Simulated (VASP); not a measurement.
# BeH2: band edges, masses and strain

Wanted: where the band edges of BeH2 lie, how heavy the carriers are and how strain moves the gap. The cell is generated by rule, not measured, and may not be a known phase.

Main program and level: VASP 6.6.1; PBEsol; plane waves and PAW (Be, H), in the first sound run; inputs show where later runs differ.

The structure was built from a prototype and need not be the compound's stable phase.

## Step 1: Set-up

Symmetry: P-3m1, No. 164, trigonal system. Conventional cell: a = 2.616 Å, b = 2.616 Å, c = 5.036 Å, α = 90.00°, β = 90.00°, γ = 120.00°. Nearest to Be lie 6 H at 1.85 Å. Nearest to H lie 3 Be at 1.85 Å. Farther neighbours are not listed.

Coordinates:

```xyz
3
Lattice="2.6163 0.0000 0.0000 -1.3081 2.2658 0.0000 0.0000 0.0000 5.0362" Properties=species:S:1:pos:R:3 pbc="T T T"
Be    0.0000    0.0000    0.0000
H     0.0000    1.5105    1.0681
H     1.3081    0.7553    3.9681
```

## Step 2: Relaxation of the atoms

The cell is kept as given; the atoms are relaxed first, so that no residual force shifts the band edges.

INCAR

```
SYSTEM = BeH2
PREC = Accurate
ENCUT = 400
EDIFF = 1E-06
NELM = 100
ISMEAR = 0
SIGMA = 0.02
LREAL = .FALSE.
ALGO = Normal
GGA = PS
NBANDS = 8
LORBIT = 11
LWAVE = .FALSE.
LCHARG = .FALSE.
KPAR = 4
IBRION = 2
NSW = 40
ISIF = 2
EDIFFG = -0.005
```

POSCAR

```
BeH2
1.0
    2.6162989530      0.0000000000      0.0000000000
   -1.3081494760      2.2657813570      0.0000000000
    0.0000000000      0.0000000000      5.0362000000
Be H
1 2
Direct
    0.0000000000      0.0000000000      0.0000000000
    0.3333333330      0.6666666670      0.2120840000
    0.6666666670      0.3333333330      0.7879160000
```

KPOINTS

```
Automatic mesh
0
Gamma
12 12 6
0 0 0
```

Potentials, in the order of the species: Be and H (PBE family, release 64).

On the command line:

```
mpirun -np 4 vasp_std
```

What it wrote:

```text
[banner, memory and clock lines left out]
running    4 mpi-ranks, on    1 nodes
 distrk:  each k-point on    1 cores,    4 groups
 distr:  one band on    1 cores,    1 groups

 POSCAR found type information on POSCAR BeH
 POSCAR found :  2 types and       3 ions
|                                                                             |
|               ----> ADVICE to this user running VASP <----                  |
|                                                                             |
|     You enforced a specific xc type in the INCAR file but a different       |
|     [... a line on the potential file left out ...]
|     I HOPE YOU KNOW WHAT YOU ARE DOING!                                     |
|                                                                             |

 LDA part: xc-table for (Slater+PW92), standard interpolation
 POSCAR, INCAR and KPOINTS ok, starting setup
 FFT: planning ... GRIDC
 FFT: planning ... GRID_SOFT
 FFT: planning ... GRID
 WAVECAR not read
 entering main loop
       N       E                     dE             d eps       ncg     rms          rms(c)
DAV:   1    -0.561314813745E+01   -0.56131E+01   -0.16090E+03  1608   0.321E+02
DAV:   2    -0.992806538653E+01   -0.43149E+01   -0.43148E+01  2256   0.377E+01
DAV:   3    -0.999673209150E+01   -0.68667E-01   -0.68667E-01  1736   0.515E+00
DAV:   4    -0.999681090208E+01   -0.78811E-04   -0.78811E-04  2632   0.175E-01
DAV:   5    -0.999681090655E+01   -0.44722E-08   -0.44722E-08  1760   0.104E-03    0.279E+00
DAV:   6    -0.984516984892E+01    0.15164E+00   -0.94276E-02  1720   0.128E+00    0.152E+00
DAV:   7    -0.977728244997E+01    0.67887E-01   -0.14705E-01  1848   0.171E+00    0.187E-01
DAV:   8    -0.977806490425E+01   -0.78245E-03   -0.78166E-03  1904   0.369E-01    0.535E-02
DAV:   9    -0.977851309387E+01   -0.44819E-03   -0.43088E-04  1824   0.121E-01    0.251E-02
DAV:  10    -0.977860350620E+01   -0.90412E-04   -0.12699E-04  1976   0.515E-02    0.605E-03
DAV:  11    -0.977860605241E+01   -0.25462E-05   -0.36633E-06  1872   0.116E-02    0.211E-03
DAV:  12    -0.977860626788E+01   -0.21547E-06   -0.62255E-07  2248   0.397E-03
   1 F= -.97786063E+01 E0= -.97786063E+01  d E =-.977861E+01
 curvature:   0.00 expect dE= 0.000E+00 dE for cont linesearch  0.000E+00
 trial: gam= 0.00000 g(F)=  0.142E+00 g(S)=  0.000E+00 ort = 0.000E+00 (trialstep = 0.100E+01)
 search vector abs. value=  0.142E+00
 bond charge predicted
       N       E                     dE             d eps       ncg     rms          rms(c)
DAV:   1    -0.990726329217E+01   -0.12866E+00   -0.22004E+00  1608   0.977E+00    0.232E-01
DAV:   2    -0.990701696536E+01    0.24633E-03   -0.17718E-02  1688   0.971E-01    0.132E-01
DAV:   3    -0.990647195078E+01    0.54501E-03   -0.31081E-03  1824   0.184E-01    0.239E-02
DAV:   4    -0.990647267465E+01   -0.72387E-06   -0.49413E-05  1752   0.469E-02    0.105E-02
DAV:   5    -0.990647352159E+01   -0.84694E-06   -0.71975E-06  2240   0.134E-02
   2 F= -.99064735E+01 E0= -.99064735E+01  d E =-.127867E+00
[... from here on, the cycles between the ionic steps are left out ...]
   3 F= -.10106910E+02 E0= -.10106910E+02  d E =-.328304E+00
   4 F= -.10111571E+02 E0= -.10111571E+02  d E =-.332965E+00
   5 F= -.10111529E+02 E0= -.10111529E+02  d E =-.332923E+00
   6 F= -.10111530E+02 E0= -.10111530E+02  d E =-.711343E-06
   7 F= -.10111532E+02 E0= -.10111532E+02  d E =-.274250E-05
   8 F= -.10111532E+02 E0= -.10111532E+02  d E =-.176288E-07
   9 F= -.10111532E+02 E0= -.10111532E+02  d E =-.653466E-07
  10 F= -.10111532E+02 E0= -.10111532E+02  d E =-.160935E-06
  11 F= -.10111532E+02 E0= -.10111532E+02  d E =-.351812E-06
  12 F= -.10111532E+02 E0= -.10111532E+02  d E =-.732614E-06
  13 F= -.10111533E+02 E0= -.10111533E+02  d E =-.149038E-05
  14 F= -.10111535E+02 E0= -.10111535E+02  d E =-.299029E-05
  15 F= -.10111538E+02 E0= -.10111538E+02  d E =-.592959E-05
  16 F= -.10111543E+02 E0= -.10111543E+02  d E =-.115637E-04
  17 F= -.10111553E+02 E0= -.10111553E+02  d E =-.218564E-04
  18 F= -.10111570E+02 E0= -.10111570E+02  d E =-.385365E-04
 curvature:  -0.99 expect dE=-0.928E-05 dE for cont linesearch -0.928E-05
 ZBRENT: increasing intervall
 opt :   3.5973  next Energy=   -10.111589 (dE=-0.573E-04)
 bond charge predicted
       N       E                     dE             d eps       ncg     rms          rms(c)
DAV:   1    -0.101115882002E+02   -0.17977E-04   -0.14082E-03  1632   0.251E-01    0.709E-03
DAV:   2    -0.101115879115E+02    0.28867E-06   -0.11026E-05  1768   0.234E-02    0.411E-03
DAV:   3    -0.101115875126E+02    0.39891E-06   -0.26181E-06  1880   0.557E-03
  19 F= -.10111588E+02 E0= -.10111588E+02  d E =-.558714E-04
 curvature:  -1.99 expect dE=-0.110E-05 dE for cont linesearch -0.110E-05
 trial: gam=-0.12204 g(F)=  0.551E-06 g(S)=  0.000E+00 ort = 0.387E-05 (trialstep = 0.720E+00)
 search vector abs. value=  0.113E-07
 reached required accuracy - stopping structural energy minimisation
```

The job ended after 21 s (4 MPI ranks of AMD EPYC 7R43, shared host; peak memory 0.47 GiB; 78 s of CPU time).

Lines that name or quote the potential files are left out of all logs, and their timing lines are given in words.

OUTCAR, selected parts (step 2):

```text
ion  position               nearest neighbor table
   1  0.000  0.000  0.000-
   2  0.333  0.667  0.212-
   3  0.667  0.333  0.788-

  LATTYP: Found a hexagonal cell.
 ALAT       =     2.6162989530
 C/A-ratio  =     1.9249329264

 Subroutine GETGRP returns: Found 12 space group operations
 (whereof 12 operations were pure point group operations)

The static configuration has the point symmetry D_3d.

 Found    100 irreducible k-points:

   k-points           NKPTS =    100   k-points in BZ     NKDIM =    100   number of bands    NBANDS=      8

   dimension x,y,z NGX =    18 NGY =   18 NGZ =   36
   dimension x,y,z NGXF=    36 NGYF=   36 NGZF=   72

   ENCUT  =  400.0 eV  29.40 Ry    5.42 a.u.   4.27  4.27  8.21*2*pi/ulx,y,z

   NELECT =       4.0000    total number of electrons

 k-points in reciprocal lattice and weights: Automatic mesh
   0.00000000  0.00000000  0.00000000       0.001
   0.08333333  0.00000000  0.00000000       0.007
   0.16666667  0.00000000  0.00000000       0.007
   0.25000000  0.00000000  0.00000000       0.007
   0.33333333 -0.00000000  0.00000000       0.007
   0.41666667  0.00000000  0.00000000       0.007
   0.50000000  0.00000000  0.00000000       0.003
   0.08333333  0.08333333  0.00000000       0.007
   0.16666667  0.08333333  0.00000000       0.014
[...]
0.33333333  0.25000000  0.50000000       0.014
   0.33333333  0.33333333  0.50000000       0.002

 average (electrostatic) potential at core
       1 -40.6253       2 -35.7432       3 -35.7432

 E-fermi :  -2.0333

 k-point     1 :       0.0000    0.0000    0.0000
  band No.  band energies     occupation
      1      -9.9320      2.00000
      2      -4.6390      2.00000
      3       3.1665      0.00000
      4      11.8153      0.00000
      5      11.8153      0.00000
      6      13.5283      0.00000
      7      15.3608      0.00000
    ...

 k-point     2 :       0.0833    0.0000    0.0000
  band No.  band energies     occupation
      1      -9.7788      2.00000
      2      -4.4686      2.00000
      3       3.3407      0.00000
      4      10.7379      0.00000
      5      11.3312      0.00000
      6      12.7756      0.00000
      7      15.4008      0.00000
    ...

 k-point     3 :       0.1667    0.0000    0.0000
  band No.  band energies     occupation
      1      -9.3211      2.00000
      2      -3.9703      2.00000
      3       3.8432      0.00000
      4       8.1047      0.00000
      5      10.3106      0.00000
      6      11.8546      0.00000
      7      14.9444      0.00000
    ...

  Total       -2.9748979     -2.9748979     -0.1464873     -0.0000000      0.0000000     -0.0000000
  in kB     -159.6519816   -159.6519816     -7.8614413     -0.0000000      0.0000000     -0.0000000
  external PRESSURE =    -109.0551348 kB  Pullay stress =       0.0000000 kB

  energy-cutoff  :      400.00
  volume of cell :       29.85
      direct lattice vectors                 reciprocal lattice vectors
     2.616298953  0.000000000  0.000000000     0.382219317  0.220674426  0.000000000
    -1.308149476  2.265781357  0.000000000     0.000000000  0.441348852  0.000000000
     0.000000000  0.000000000  5.036200000     0.000000000  0.000000000  0.198562408

 POSITION                                       TOTAL-FORCE (eV/Angst)
 -----------------------------------------------------------------------------------
      0.00000      0.00000      0.00000        -0.000000      0.000000     -0.000000
     -0.00000      1.51052      0.80395        -0.000000      0.000000     -0.002389
      1.30815      0.75526      4.23225         0.000000     -0.000000      0.002389
 -----------------------------------------------------------------------------------
    total drift:                                0.000000     -0.000000      0.000000

  FREE ENERGIE OF THE ION-ELECTRON SYSTEM (eV)
  ---------------------------------------------------
  free  energy   TOTEN  =       -10.1115875126 eV

  energy  without entropy=      -10.1115875126  energy(sigma->0) =      -10.11158751

 reached required accuracy - stopping structural energy minimisation

 total charge
# of ion       s       p       d       tot
------------------------------------------
    1        0.319   0.519   0.000   0.838
    2        0.541   0.006   0.000   0.548
    3        0.541   0.006   0.000   0.548
--------------------------------------------------
tot          1.402   0.532   0.000   1.933

[... 3 further parts left out ...]
```

The gap is read on the k-mesh alone, so it is an upper bound where the band edges lie off the mesh. The PAW data sets were made with PBE, which is usual practice but a small mismatch for other functionals. The run keeps the 12 symmetry operations of its start, so it cannot find a distortion of lower symmetry.

Relaxation path:

```csv
step,energy less that of the first step (eV),largest force (eV/Å)
1,0.0000,1.2121
2,-0.1279,0.9712
3,-0.3283,0.1521
4,-0.3330,0.0093
5,-0.3329,0.0172
6,-0.3329,0.0171
7,-0.3329,0.0168
8,-0.3329,0.0168
9,-0.3329,0.0168
10,-0.3329,0.0167
11,-0.3329,0.0167
12,-0.3329,0.0166
13,-0.3329,0.0165
14,-0.3329,0.0163
15,-0.3329,0.0159
16,-0.3329,0.0150
17,-0.3329,0.0133
18,-0.3330,0.0099
19,-0.3330,0.0024
```

The atoms that moved most (Å):

```csv
atom,dx,dy,dz,length
H3,0.000,0.000,0.264,0.264
H2,0.000,0.000,-0.264,0.264
```

Final coordinates:

```xyz
3
Lattice="2.6163 0.0000 0.0000 -1.3081 2.2658 0.0000 0.0000 0.0000 5.0362" Properties=species:S:1:pos:R:3 pbc="T T T"
Be    0.0000    0.0000    0.0000
H     0.0000    1.5105    0.8039
H     1.3081    0.7553    4.2323
```

This step gave:

```yaml
scf_cycles: 62
electrons: 4
bands: 8
irreducible_k_points: 100
symmetry_operations: 12
free_energy_toten: -10.11 eV
fermi_energy: -2.033 eV
pressure: -10.91 GPa
metallic: no
valence_top_at_k: 0.25, 0.25, 0
conduction_bottom_at_k: 0.4167, 0, 0.3333
least_direct_gap_at_k: 0.4167, 0, 0.3333
gap_on_the_k_mesh: 4.057 eV
least_direct_gap_on_the_k_mesh: 4.204 eV
```

The relaxation ends 111 meV an atom lower, with a largest force of 0.0024 eV/Å.

(Continued in part 2 of 10.)

[Lines on the potential files, build, host, timing and source positions are cut from VASP's logs without a mark.]

[Logs are printed without paths, hosts, clocks, repeated set-up lines and the standing remarks that a program may print on its own settings, such as how far it seeks lower states.]

[Hosts, paths, dates, database ids (printed as entryN), source tags and the programs' standing remarks are cut or masked in the printed files.]

[In band tables of VASP the shares of atoms and orbitals are scaled to a sum of 1 inside the atoms' spheres.]
